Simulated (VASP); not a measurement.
# Si24H6F5 in VASP: single point with PBE

Aim: the single point of Si24H6F5 with PBE.

Everything below comes from runs of VASP 6.6.1. Logs are shortened: lines on timing, memory, paths and dates and some standing lists are left out, and cuts for length are marked.

### Step 1. The cell of the first run

The cell holds a slab with vacuum, 35 atoms: a = 11.519 Å, b = 7.679 Å, c = 18.129 Å, α = 90.00°, β = 90.00°, γ = 60.00°.

### Step 2. Single point, PBE

Input file INCAR:

```
SYSTEM = Si24H6F5
  PREC = Accurate
  ENCUT = 520
  EDIFF = 1E-6
  ISMEAR = -1
  SIGMA = 0.05
  LREAL = Auto
  LASPH = .TRUE.
  NELM = 120
  ALGO = Normal
  ISIF = 2
  LWAVE = .FALSE.
  LCHARG = .FALSE.
  GGA = PE
  NBANDS = 92
  GGA_COMPAT = .FALSE.
  NELMDL = -8
```

Input file KPOINTS:

```
Automatic mesh
0
G
  1 2 1
  0 0 0
```

Input file POSCAR:

```
Si24H6F5
1.0
   11.5187690000      0.0000000000      0.0000000000
    3.8395900000      6.6503650000      0.0000000000
    0.0000000000      0.0000000000     18.1287650000
H Si F
6 24 5
Direct
    0.1111112624      0.1666675438      0.0551609555
    0.4444454929      0.1666675438      0.0551609555
    0.7777797233      0.1666675438      0.0551609555
    0.1111108194      0.6666701752      0.0551609555
    0.4444450498      0.6666701752      0.0551609555
    0.7777792802      0.6666701752      0.0551609555
    0.1111112624      0.1666675438      0.1379023888
    0.4444454929      0.1666675438      0.1379023888
    0.7777797233      0.1666675438      0.1379023888
    0.1111108194      0.6666701752      0.1379023888
    0.4444450498      0.6666701752      0.1379023888
    0.7777792802      0.6666701752      0.1379023888
   -0.1111083187      0.3290796821      0.1814023184
    0.2192742264      0.3330644258      0.1817553485
    0.5547460611      0.3386581037      0.1803928729
   -0.1139559939      0.8427808098      0.1825551823
    0.2240123253      0.8244509888      0.1823896995
    0.5441029288      0.8435025747      0.1779988874
   -0.1051847300      0.3014120278      0.3120841381
    0.2126018747      0.3207342755      0.3119462357
    0.5488054541      0.3216064081      0.3189075483
   -0.1143984981      0.8336384544      0.3094695088
    0.2118764089      0.8198647743      0.3118193655
    0.5417085372      0.8284958795      0.3101424725
   -0.0031631695     -0.0063455164      0.3704830417
    0.3195267860     -0.0180892327      0.3628487655
    0.6611143812     -0.0056838986      0.3594729150
   -0.0056889032      0.5017017863      0.3492571060
    0.3264485310      0.4817479943      0.3562735796
    0.6645994538      0.4974313440      0.3518000261
    0.3269317521     -0.0343139061      0.4526783816
    0.6836152725     -0.0415165183      0.4463348717
   -0.0264890537      0.5490224973      0.4367534137
    0.3212330620      0.4691622189      0.4465058706
    0.6557232985      0.4676735788      0.4427714740
```

Potentials or basis: VASP PAW PBE potentials, release 64 (H, Si, F).

On the command line:

```sh
> cat potpaw_PBE.64/H/POTCAR potpaw_PBE.64/Si/POTCAR potpaw_PBE.64/F/POTCAR > POTCAR
> mpirun -np 1 vasp_std > vasp.out
```

OUTCAR:

```text
SYSTEM = Si24H6F5
   PREC = Accurate
   ENCUT = 520
   EDIFF = 1E-6
   ISMEAR = -1
   LREAL = Auto
   LASPH = .TRUE.
   NELM = 120
   ISIF = 2
   GGA = PE
   NELMDL = -8

 ion  position               nearest neighbor table
   1  0.111  0.167  0.055-   7 1.50
   2  0.444  0.167  0.055-   8 1.50
   3  0.778  0.167  0.055-   9 1.50
   4  0.111  0.667  0.055-  10 1.50
   5  0.444  0.667  0.055-  11 1.50
   6  0.778  0.667  0.055-  12 1.50
   7  0.111  0.167  0.138-   1 1.50  14 2.33  13 2.35  17 2.41
   8  0.444  0.167  0.138-   2 1.50  18 2.27  15 2.37  14 2.38
   9  0.778  0.167  0.138-   3 1.50  16 2.30  13 2.33  15 2.35
  10  0.111  0.667  0.138-   4 1.50  17 2.32  14 2.36  16 2.39
  11  0.444  0.667  0.138-   5 1.50  18 2.29  15 2.31  17 2.34
  12  0.778  0.667  0.138-   6 1.50  13 2.38  16 2.39  18 2.44
[... 10 lines left out ...]
  23  0.212  0.820  0.312-  26 2.34  17 2.35  29 2.39  25 2.40
  24  0.542  0.828  0.310-  30 2.33  18 2.40  26 2.42  27 2.46
  25  0.997  0.994  0.370-  19 2.30  23 2.40  22 2.44
  26  0.320  0.982  0.363-  31 1.63  23 2.34  24 2.42  20 2.44
  27  0.661  0.994  0.359-  32 1.60  21 2.30  22 2.42  24 2.46
  28  0.994  0.502  0.349-  33 1.62  20 2.28  22 2.32  19 2.43
  29  0.326  0.482  0.356-  34 1.64  21 2.32  20 2.35  23 2.39
  30  0.665  0.497  0.352-  35 1.68  24 2.33  21 2.40  19 2.41
  31  0.327  0.966  0.453-  26 1.63
  32  0.684  0.958  0.446-  27 1.60
  33  0.974  0.549  0.437-  28 1.62
  34  0.321  0.469  0.447-  29 1.64
  35  0.656  0.468  0.443-  30 1.68

  LATTYP: Found a simple monoclinic cell.
 ALAT       =     7.6791800344
 B/A-ratio  =     2.3607683267
 C/A-ratio  =     1.3228755546
 COS(beta)  =    -0.1889823052

  Lattice vectors:

 A1 = (   3.8395900000,   6.6503650000,   0.0000000000)
 A2 = (   0.0000000000,   0.0000000000,  18.1287650000)
 A3 = (   7.6791790000,  -6.6503650000,   0.0000000000)

Analysis of symmetry for initial positions (statically):
=====================================================================
 Subroutine PRICEL returns:
 Original cell was already a primitive cell.

 Routine SETGRP: Setting up the symmetry group for a
 simple monoclinic supercell.

 Subroutine GETGRP returns: Found  1 space group operations
 (whereof  1 operations were pure point group operations)
 out of a pool of  4 trial point group operations.

The static configuration has the point symmetry C_1 .

Analysis of symmetry for dynamics (positions and initial velocities):
=====================================================================
 Subroutine PRICEL returns:
 Original cell was already a primitive cell.

 Routine SETGRP: Setting up the symmetry group for a
 simple monoclinic supercell.

 Subroutine GETGRP returns: Found  1 space group operations
 (whereof  1 operations were pure point group operations)
 out of a pool of  4 trial point group operations.

The dynamic configuration has the point symmetry C_1 .

 Subroutine INISYM returns: Found  1 space group operations
 (whereof  1 operations are pure point group operations),
 and found     1 'primitive' translations

----------------------------------------------------------------------------------------

                                     Primitive cell

  volume of cell :    1388.7362

  direct lattice vectors                    reciprocal lattice vectors
    11.518769000  0.000000000  0.000000000     0.086814832 -0.050122567  0.000000000
     3.839590000  6.650365000  0.000000000     0.000000000  0.150367687  0.000000000
     0.000000000  0.000000000 18.128765000     0.000000000  0.000000000  0.055160956

  length of vectors
    11.518769000  7.679180034 18.128765000     0.100245134  0.150367687  0.055160956

  position of ions in fractional coordinates (direct lattice)
     0.111111262  0.166667544  0.055160955
     0.444445493  0.166667544  0.055160955
     0.777779723  0.166667544  0.055160955
     0.111110819  0.666670175  0.055160955
     0.444445050  0.666670175  0.055160955
     0.777779280  0.666670175  0.055160955
[... 27 lines left out ...]
     0.321233062  0.469162219  0.446505871
     0.655723298  0.467673579  0.442771474

  ion indices of the primitive-cell ions
   primitive index   ion index
                 1           1
                 2           2
                 3           3
                 4           4
                 5           5
                 6           6
[... 27 lines left out ...]
                34          34
                35          35

----------------------------------------------------------------------------------------

 KPOINTS: Automatic mesh

Automatic generation of k-mesh.
 Grid dimensions read from file:
 generate k-points for:    1    2    1

 Generating k-lattice:

  Cartesian coordinates                     Fractional coordinates (reciprocal lattice)
     0.086814832 -0.050122567  0.000000000     1.000000000  0.000000000  0.000000000
     0.000000000  0.075183843  0.000000000     0.000000000  0.500000000  0.000000000
     0.000000000  0.000000000  0.055160956     0.000000000  0.000000000  1.000000000

  Length of vectors
     0.100245134  0.075183843  0.055160956

  Shift w.r.t. Gamma in fractional coordinates (k-lattice)
     0.000000000  0.000000000  0.000000000

 Subroutine IBZKPT returns following result:
 ===========================================

 Found      2 irreducible k-points:

 Following reciprocal coordinates:
            Coordinates               Weight
  0.000000  0.000000  0.000000      1.000000
  0.000000  0.500000  0.000000      1.000000
   k-points           NKPTS =      2   k-points in BZ     NKDIM =      2   number of bands    NBANDS=     92
   number of dos      NEDOS =    301   number of ions     NIONS =     35
   total plane-waves  NPLWV = 756000
   dimension x,y,z NGX =    90 NGY =   60 NGZ =  140
   dimension x,y,z NGXF=   180 NGYF=  120 NGZF=  280
   ions per type =               6  24   5
   NGX,Y,Z   is equivalent  to a cutoff of  12.99, 12.99, 12.84 a.u.
   NGXF,Y,Z  is equivalent  to a cutoff of  25.98, 25.98, 25.68 a.u.
 SYSTEM =  Si24H6F5
   PREC   = accura    normal or accurate (medium, high low for compatibility)
   ISTART =      0    job   : 0-new  1-cont  2-samecut
   ICHARG =      2    charge: 1-file 2-atom 10-const
   ISPIN  =      1    spin polarized calculation?
   LNONCOLLINEAR =      F non collinear calculations
   LSORBIT =      F    spin-orbit coupling
   LASPH  =      T    aspherical Exc in radial PAW
   ENCUT  =  520.0 eV  38.22 Ry    6.18 a.u.  21.42 14.28 33.71*2*pi/ulx,y,z
   NELM   =    120;   NELMIN=  2; NELMDL= -8     # of ELM steps
   EDIFF  = 0.1E-05   stopping-criterion for ELM
   LREAL  =      T    real-space projection
   EDIFFG = 0.1E-04   stopping-criterion for IOM
   NSW    =      0    number of steps for IOM
   IBRION =     -1    ionic relax: 0-MD 1-quasi-New 2-CG
   NFREE  =      0    steps in history (QN), initial steepest desc. (CG)
   ISIF   =      2    stress and relaxation
   ISYM   =      2    0-nonsym 1-usesym 2-fastsym
   POTIM  = 0.5000    time-step for ionic-motion
   TEBEG  =    0.0;   TEEND  =   0.0 temperature during run
   PSTRESS=    0.0 pullay stress
   NELECT =     137.0000    total number of electrons
   NUPDOWN=      -1.0000    fix difference up-down
   EMIN   =  10.00;   EMAX   =-10.00  energy-range for DOS
   EFERMI =   0.00;   METHOD = LEGACY
   ISMEAR =    -1;   SIGMA  =   0.05  broadening in eV -4-tet -1-fermi 0-gaus
   EFERMI_NEDOS =   21; number of points for ismear=-14 and -15
   IALGO  =     38    algorithm
   IMIX   =      4    mixing-type and parameters
     AMIX     =   0.40;   BMIX     =  1.00
     AMIX_MAG =   1.60;   BMIX_MAG =  1.00
  volume/ion in A,a.u.               =      39.68       267.76
  Fermi-wavevector in a.u.,A,eV,Ry     =   0.756441  1.429466  7.785296  0.572203
  Thomas-Fermi vector in A             =   1.854562
   LORBIT       =      0    0 simple, 1 ext, 2 COOP (PROOUT), +10 PAW based schemes
   GGA     = PE    functional components
   LHFCALC =     F    Hartree Fock is set to
   AEXX    =    0.0000 exact exchange contribution
   IVDW    =     0    specifies the selected vdW correction
   LEPSILON=     F    determine dielectric tensor
   LRPA    =     F    only Hartree local field effects (RPA)
 non-spin polarized calculation
  energy-cutoff  :      520.00
  volume of cell :     1388.74
 maximum number of plane-waves:     37442
 NGX is ok and might be reduce to    90
   NGX = 43   NGY = 29   NGZ = 67

 number of electron     136.9999999 magnetization

 Free energy of the ion-electron system (eV)
  ---------------------------------------------------
  ext. energy  EPLUGINS =         0.00000000
  ---------------------------------------------------
  free energy    TOTEN  =      -172.29281351 eV

  energy without entropy =     -172.21842306  energy(sigma->0) =     -172.25561828

 E-fermi :  -1.1608     XC(G=0):  -4.4682

 val. band max:       -1.2358598430   @ k =   0.0000   0.5000   0.0000
 cond. band min:      -1.1169150364   @ k =   0.0000   0.0000   0.0000
 fundamental gap:      0.1189448066
 Fermi energy:        -1.1607957674

 k-point     1 :       0.0000    0.0000    0.0000
  band No.  band energies     occupation
      1     -26.1408      2.00000
      2     -25.9714      2.00000
      3     -25.8145      2.00000
      4     -25.6974      2.00000
      5     -25.3513      2.00000
      6     -12.6331      2.00000
[... 72 lines left out ...]
     79       1.0834      0.00000
     80       1.2905      0.00000

 k-point     2 :       0.0000    0.5000    0.0000
  band No.  band energies     occupation
      1     -26.1408      2.00000
      2     -25.9713      2.00000
      3     -25.8146      2.00000
      4     -25.6975      2.00000
      5     -25.3514      2.00000
      6     -11.9677      2.00000
[... 72 lines left out ...]
     79       1.4685      0.00000
     80       1.5780      0.00000
 [bands above 80 left out]

------------------------ aborting loop because EDIFF is reached ----------------------------------------

  FORCE on cell =-STRESS in cart. coord.  units (eV):
  Direction    XX          YY          ZZ          XY          YZ          ZX
  --------------------------------------------------------------------------------------
  -------------------------------------------------------------------------------------
  Total        7.3499720      3.7450535     -3.7060561      0.2227947      1.0061499      3.5389675
  in kB        8.4796220      4.3206475     -4.2756564      0.2570370      1.1607896      4.0828873
  external PRESSURE =       2.8415377 kB  Pullay stress =       0.0000000 kB

 VOLUME and BASIS-vectors are now :
 -----------------------------------------------------------------------------
  energy-cutoff  :      520.00
  volume of cell :     1388.74
      direct lattice vectors                 reciprocal lattice vectors
    11.518769000  0.000000000  0.000000000     0.086814832 -0.050122567  0.000000000
     3.839590000  6.650365000  0.000000000     0.000000000  0.150367687  0.000000000
     0.000000000  0.000000000 18.128765000     0.000000000  0.000000000  0.055160956

 POSITION                                       TOTAL-FORCE (eV/Angst)
 -----------------------------------------------------------------------------------
      1.91980      1.10840      1.00000         0.016353     -0.035233     -0.028939
      5.75940      1.10840      1.00000        -0.091369      0.000251     -0.036704
      9.59900      1.10840      1.00000        -0.046138      0.021746     -0.038695
      3.83960      4.43360      1.00000         0.003219     -0.061114     -0.014654
      7.67920      4.43360      1.00000        -0.013600     -0.064282     -0.053679
     11.51880      4.43360      1.00000        -0.044191      0.013916     -0.073014
[... 27 lines left out ...]
      5.50160      3.12010      8.09460         0.085323      0.108902     -0.229916
      9.34880      3.11020      8.02690         0.460651      0.450827     -0.690710
 -----------------------------------------------------------------------------------
    total drift:                                0.009484      0.000790      0.011587

  FREE ENERGIE OF THE ION-ELECTRON SYSTEM (eV)
  ---------------------------------------------------
  free  energy   TOTEN  =      -172.2928135066 eV

  energy  without entropy=     -172.2184230626  energy(sigma->0) =     -172.25561828
```

Run time: 23 min. Hardware: 1 thread of Oxide Virtual Turin-like, shared host; peak memory 1.5 GiB.

Results:

* Free energy: -172.2928 eV
* Largest force: 1.650 eV/Å
* Band gap on the k mesh: zero (an odd number of electrons rules out a gap without spin polarisation)

Forces on the atoms (eV/Å):
```
H    0.016 -0.035 -0.029
H   -0.091  0.000 -0.037
H   -0.046  0.022 -0.039
H    0.003 -0.061 -0.015
H   -0.014 -0.064 -0.054
H   -0.044  0.014 -0.073
Si  -0.293 -0.565  0.173
Si  -0.074  0.865 -0.043
Si  -0.110  0.199 -0.130
Si  -0.445 -0.018  0.266
Si  -0.524  0.053 -0.199
Si  -0.269  0.142  0.417
Si   0.208  0.491  0.104
Si   0.240  0.008 -0.135
Si  -0.286 -0.708  0.893
Si  -0.182 -0.601 -0.442
Si   0.263  0.670 -0.149
Si   1.106 -0.856  0.597
Si   0.001  0.747 -0.125
Si   0.610 -0.877  0.251
Si   0.628  0.508 -1.200
Si   0.014  0.433  0.177
Si  -0.500 -0.169  0.402
Si   0.411  0.445  0.435
Si  -0.124 -0.518  0.115
Si   0.548  0.301 -0.691
Si   0.082 -0.850 -1.412
Si  -0.976  0.345 -0.288
Si  -0.195  0.597  0.152
Si  -0.473 -0.944  0.781
F    0.017  0.155 -0.331
F   -0.136  0.092  0.858
F    0.088 -0.382  0.690
F    0.085  0.109 -0.230
F    0.461  0.451 -0.691
```

Caveat: the k points lie up to 0.57 Å⁻¹ apart, too coarse for converged energies and pressures of a metal; the atoms stand as in a frame of molecular dynamics; there is no dipole correction, which matters where the two faces differ; an odd number of electrons without spin polarisation forces a metal; a magnetic or distorted state may lie lower.

The gap in the log of VASP goes by the Fermi energy; the results here count the filled bands.